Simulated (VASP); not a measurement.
Calculation: LDA (Ceperley-Alder, Perdew-Zunger), VASP's LDA PAW potentials (set 64) (plane waves; VASP).

Input for VASP

POSCAR:
```
Ge
1.0
  3.9384601066   0.0000000000   0.0000000000
  0.0000000000   3.9384601066   0.0000000000
  0.0000000000   0.0000000000   5.6608499980
Ge
4
Cartesian
  0.0000000000   0.0000000000   5.6608499980
  1.9692300533   3.9384601066   1.4152124995
  1.9692300533   1.9692300533   2.8304249990
  0.0000000000   1.9692300533   4.2456374985
```

**KPOINTS**
```
Automatic mesh
0
Gamma
8 8 6
0 0 0
```

**INCAR**
```
ALGO = Normal
EDIFF = 1E-6
EDIFFG = -0.01
ENCUT = 500
IBRION = 2
ISIF = 3
ISMEAR = 1
LASPH = T
LATTICE_CONSTRAINTS = .FALSE. .FALSE. .TRUE.
LCHARG = F
LMAXMIX = 4
LREAL = F
LWAVE = F
NELM = 100
NSW = 30
PREC = Accurate
SIGMA = 0.1
SYSTEM = Ge
```

POTCAR, in this order: Ge_d (LDA.64 set). Program: vasp_std.

Output of the run:

OUTCAR:
```
 ion  position               nearest neighbor table
   1  0.000  0.000  0.000-   2 2.43   4 2.43   4 2.43   2 2.43
   2  0.500  0.000  0.250-   1 2.43   3 2.43   3 2.43   1 2.43
   3  0.500  0.500  0.500-   2 2.43   4 2.43   2 2.43   4 2.43
   4  0.000  0.500  0.750-   1 2.43   3 2.43   1 2.43   3 2.43
  LATTYP: Found a simple tetragonal cell.
 ALAT       =     3.9384601066
 C/A-ratio  =     1.4373257174
 Subroutine PRICEL returns following result:
  LATTYP: Found a body centered tetragonal cell.
 ALAT       =     3.9384601066
 C/A-ratio  =     1.4373257174
 Subroutine GETGRP returns: Found 16 space group operations
The static configuration has the point symmetry D_2d.
 The point group associated with its full space group is D_4h.
The dynamic configuration has the point symmetry D_2d.
 Subroutine INISYM returns: Found 16 space group operations
 Subroutine IBZKPT returns following result:
 Found     60 irreducible k-points:

 Following reciprocal coordinates:
            Coordinates               Weight
  0.000000  0.000000  0.000000      1.000000
  0.125000  0.000000  0.000000      4.000000
  0.250000  0.000000  0.000000      4.000000
...
```

### OSZICAR
```
       N       E                     dE             d eps       ncg     rms          rms(c)
DAV:   1     0.484449779995E+03    0.48445E+03   -0.28664E+04  4409   0.456E+03
DAV:   2     0.601465597133E+02   -0.42430E+03   -0.41773E+03  3976   0.828E+02
DAV:   3    -0.172320001734E+02   -0.77379E+02   -0.76638E+02  4459   0.214E+02
DAV:   4    -0.210643921785E+02   -0.38324E+01   -0.38250E+01  4482   0.571E+01
DAV:   5    -0.211425761642E+02   -0.78184E-01   -0.78166E-01  4579   0.891E+00    0.488E+00
DAV:   6    -0.208929793455E+02    0.24960E+00   -0.12045E-01  4547   0.236E+00    0.280E+00
DAV:   7    -0.207655229539E+02    0.12746E+00   -0.20834E-01  4233   0.254E+00    0.192E-01
DAV:   8    -0.207671790268E+02   -0.16561E-02   -0.13832E-02  4613   0.105E+00    0.861E-02
DAV:   9    -0.207673028877E+02   -0.12386E-03   -0.24393E-04  4759   0.104E-01    0.229E-02
DAV:  10    -0.207672950979E+02    0.77897E-05   -0.18943E-05  4895   0.599E-02    0.131E-02
DAV:  11    -0.207672948694E+02    0.22857E-06   -0.26881E-06  3348   0.187E-02
   1 F= -.20767295E+02 E0= -.20767313E+02  d E =-.207673E+02
```

File OUTCAR:
```
------------------------ aborting loop because EDIFF is reached ----------------------------------------
  FORCE on cell =-STRESS in cart. coord.  units (eV):
  Direction    XX          YY          ZZ          XY          YZ          ZX
  --------------------------------------------------------------------------------------
  Total        0.7990402      0.7990402      0.0234416      0.0000000      0.0000000      0.0000000
  in kB       14.5795682     14.5795682      0.4277233      0.0000000      0.0000000      0.0000000
  external PRESSURE =       9.8622866 kB  Pullay stress =       0.0000000 kB
  volume of cell :       87.81
      direct lattice vectors                 reciprocal lattice vectors
     3.938460107  0.000000000  0.000000000     0.253906342  0.000000000  0.000000000
     0.000000000  3.938460107  0.000000000     0.000000000  0.253906342  0.000000000
     0.000000000  0.000000000  5.660849998     0.000000000  0.000000000  0.176651916
 POSITION                                       TOTAL-FORCE (eV/Angst)
 -----------------------------------------------------------------------------------
      0.00000      0.00000      0.00000         0.000000     -0.000000      0.000000
      1.96923      0.00000      1.41521         0.000000      0.000000     -0.000000
      1.96923      1.96923      2.83042        -0.000000     -0.000000      0.000000
      0.00000      1.96923      4.24564         0.000000      0.000000      0.000000
 -----------------------------------------------------------------------------------
    total drift:                                0.000000      0.000000      0.000000
  FREE ENERGIE OF THE ION-ELECTRON SYSTEM (eV)
  ---------------------------------------------------
  free  energy   TOTEN  =       -20.7672948694 eV

  energy  without entropy=      -20.7673495749  energy(sigma->0) =      -20.76731310

 reached required accuracy - stopping structural energy minimisation
```
(Selected blocks of OUTCAR.)

The compound is Ge in the diamond structure. This cell is a film held at an in-plane strain of -1 % and -1 %.
